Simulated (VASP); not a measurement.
OSZICAR of a VASP run on Pb (fcc, one-atom cell) with a 1×1×1 Γ-centred k-mesh:

File OSZICAR:
```
       N       E                     dE             d eps       ncg     rms          rms(c)
DAV:   1     0.115669413040E+03    0.11567E+03   -0.66009E+03    22   0.125E+03
DAV:   2     0.133569120346E+02   -0.10231E+03   -0.10049E+03    22   0.293E+02
DAV:   3     0.780602934628E+01   -0.55509E+01   -0.55235E+01    36   0.840E+01
DAV:   4     0.771444277737E+01   -0.91587E-01   -0.61443E-01    25   0.570E+00
DAV:   5     0.771134553008E+01   -0.30972E-02   -0.30675E-02    25   0.145E+00    0.212E+00
DAV:   6     0.764382455881E+01   -0.67521E-01   -0.15892E-02    28   0.159E+00    0.131E+00
DAV:   7     0.758159375703E+01   -0.62231E-01   -0.52966E-02    22   0.245E+00    0.101E-01
DAV:   8     0.758043246694E+01   -0.11613E-02   -0.29992E-03    25   0.699E-01    0.255E-02
DAV:   9     0.758043933763E+01    0.68707E-05   -0.13228E-04    28   0.152E-01    0.180E-02
DAV:  10     0.758042999862E+01   -0.93390E-05   -0.33265E-05    22   0.487E-02    0.361E-03
DAV:  11     0.758042916580E+01   -0.83283E-06   -0.18276E-06    28   0.187E-02
   1 F= 0.75804292E+01 E0= 0.76189947E+01  d E =-.771312E-01
```

Problem. Which electronic solver shows in the log?

Solution. It is blocked Davidson (ALGO = Normal, or the opening steps of other solvers). The INCAR had ALGO = Normal.

Problem. Can the final energy be trusted as converged?

Solution. No. The electronic loop met its threshold, but the k-mesh is the Γ point alone, far too coarse for a metal, so the energy can't be used as that of bulk Pb. The loop ran with EDIFF = 1E-6, NELM = 100 (PBE GGA, plane waves, VASP's PBE PAW potentials (set 64)).

The compound is Pb in the fcc structure. The cell was not relaxed at this level. The k-mesh is coarse (spacing up to 2.20 per Å, 2π included), so the numbers are not converged in it.
